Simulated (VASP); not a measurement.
These are optB86b-vdW, VASP's PBE PAW potentials (set 64) (plane waves; VASP) values and carry that method's errors.

The input files of a VASP run:

### INCAR
```
SYSTEM  =  Ge
PREC  =  Accurate; ENCUT  =  520; LREAL  =  .FALSE.
LASPH  =  .TRUE.
EDIFF  =  1E-7; NELM  =  100; ALGO  =  Normal
LMAXMIX  =  4
ISMEAR  =  1; SIGMA  =  0.1
GGA  =  MK; LUSE_VDW  =  .TRUE.; AGGAC  =  0.0
PARAM1  =  0.1234; PARAM2  =  1.0
ISIF  =  2
LWAVE  =  .FALSE.; LCHARG  =  .FALSE.
```

### KPOINTS
```
Automatic mesh
0
Gamma
11 11 11
0 0 0
```

**POSCAR**
```
Ge
4.0773370
  0.0000000000   0.7071067820   0.7071067820
  0.7071067820   0.0000000000   0.7071067820
  0.7071067820   0.7071067820   0.0000000000
Ge
2
Cartesian
  0.0000000000   0.0000000000   0.0000000000
  0.3535533910   0.3535533910   0.3535533910
```

POTCAR, in this order: Ge_d (PBE.64 set). Program: vasp_std.

What VASP printed:

### OSZICAR
```
       N       E                     dE             d eps       ncg     rms          rms(c)
DAV:   1     0.168868451744E+03    0.16887E+03   -0.15619E+04  2038   0.419E+03
DAV:   2     0.186834441786E+02   -0.15019E+03   -0.14789E+03  2016   0.535E+02
DAV:   3    -0.189258230582E+01   -0.20576E+02   -0.20411E+02  2206   0.149E+02
DAV:   4    -0.253802407551E+01   -0.64544E+00   -0.64406E+00  2334   0.301E+01
DAV:   5    -0.254885344190E+01   -0.10829E-01   -0.10828E-01  2280   0.406E+00    0.286E+00
DAV:   6    -0.249136615515E+01    0.57487E-01   -0.26952E-02  2164   0.152E+00    0.171E+00
DAV:   7    -0.245965120346E+01    0.31715E-01   -0.65271E-02  2138   0.222E+00    0.150E-01
DAV:   8    -0.246110616934E+01   -0.14550E-02   -0.51387E-03  2154   0.984E-01    0.512E-02
DAV:   9    -0.246115819024E+01   -0.52021E-04   -0.20171E-04  2444   0.233E-01    0.147E-02
DAV:  10    -0.246116955556E+01   -0.11365E-04   -0.38728E-05  2150   0.955E-02    0.623E-03
DAV:  11    -0.246117066217E+01   -0.11066E-05   -0.57795E-06  2402   0.429E-02    0.953E-04
DAV:  12    -0.246117073807E+01   -0.75895E-07   -0.12574E-07  1598   0.528E-03
   1 F= -.24611707E+01 E0= -.24612474E+01  d E =0.229976E-03
```

**OUTCAR**
```
------------------------ aborting loop because EDIFF is reached ----------------------------------------
  FORCE on cell =-STRESS in cart. coord.  units (eV):
  Direction    XX          YY          ZZ          XY          YZ          ZX
  --------------------------------------------------------------------------------------
  Total       -0.5233757     -0.5233757     -0.5233757      0.0000000     -0.0000000      0.0000000
  in kB      -17.4948138    -17.4948138    -17.4948138      0.0000000     -0.0000000      0.0000000
  external PRESSURE =     -17.4948138 kB  Pullay stress =       0.0000000 kB
  volume of cell :       47.93
      direct lattice vectors                 reciprocal lattice vectors
     0.000000000  2.883112645  2.883112645    -0.173423678  0.173423678  0.173423678
     2.883112645  0.000000000  2.883112645     0.173423678 -0.173423678  0.173423678
     2.883112645  2.883112645  0.000000000     0.173423678  0.173423678 -0.173423678
 POSITION                                       TOTAL-FORCE (eV/Angst)
 -----------------------------------------------------------------------------------
      0.00000      0.00000      0.00000        -0.000000      0.000000     -0.000000
      1.44156      1.44156      1.44156         0.000000     -0.000000      0.000000
 -----------------------------------------------------------------------------------
    total drift:                                0.000000      0.000000      0.000000
  FREE ENERGIE OF THE ION-ELECTRON SYSTEM (eV)
  ---------------------------------------------------
  free  energy   TOTEN  =        -2.4611707381 eV

  energy  without entropy=       -2.4614007142  energy(sigma->0) =       -2.46124740
```
(Selected blocks of OUTCAR.)

**OUTCAR**
```
 val. band max:        4.1654007293   @ k =   0.0909   0.0000   0.0000

 cond. band min:       4.3409650226   @ k =   0.4545   0.0000   0.0000


 Fermi energy:         4.2867030676

 k-point     1 :       0.0000    0.0000    0.0000
  band No.  band energies     occupation
      1     -20.4334      2.00000
      2     -20.4334      2.00000
      3     -20.4334      2.00000
      4     -20.4010      2.00000
      5     -20.4010      2.00000
      6     -20.2199      2.00000
      7     -20.2199      2.00000
      8     -20.2199      2.00000
      9     -20.2109      2.00000
     10     -20.2109      2.00000
     11      -8.0206      2.00000
     12       3.7832      2.00000
     13       4.3458      0.16803
     14       4.3458      0.16803
     15       4.3458      0.16799
     16       6.8547      0.00000
     17       6.8547      0.00000
     18       6.8547      0.00000

 k-point     2 :       0.0909    0.0000    0.0000
  band No.  band energies     occupation
      1     -20.4376      2.00000
      2     -20.4376      2.00000
      3     -20.4323      2.00000
      4     -20.3954      2.00000
      5     -20.3954      2.00000
      6     -20.2273      2.00000
      7     -20.2273      2.00000
      8     -20.2213      2.00000
      9     -20.2044      2.00000
     10     -20.2044      2.00000
     11      -7.9252      2.00000
     12       2.4754      2.00000
     13       4.1654      2.07087
     14       4.1654      2.07087
     15       5.0302     -0.00000
     16       7.0973      0.00000
     17       7.0973      0.00000
     18       7.2567      0.00000

 k-point     3 :       0.1818    0.0000    0.0000
  band No.  band energies     occupation
      1     -20.4446      2.00000
      2     -20.4446      2.00000
      3     -20.4290      2.00000
      4     -20.3846      2.00000
      5     -20.3846      2.00000
      6     -20.2372      2.00000
      7     -20.2372      2.00000
      8     -20.2250      2.00000
      9     -20.1966      2.00000
...
```

The compound is Ge in the diamond structure. This cell is one point of a volume scan, at 1.03 of the reference volume. It comes out without a gap, though real Ge is a semiconductor: at Γ the single s-like level (band 12) lies below the threefold p-like level (bands 13 to 15), which is only partly filled. The printed "val. band max" and "cond. band min" therefore don't bound a real gap.
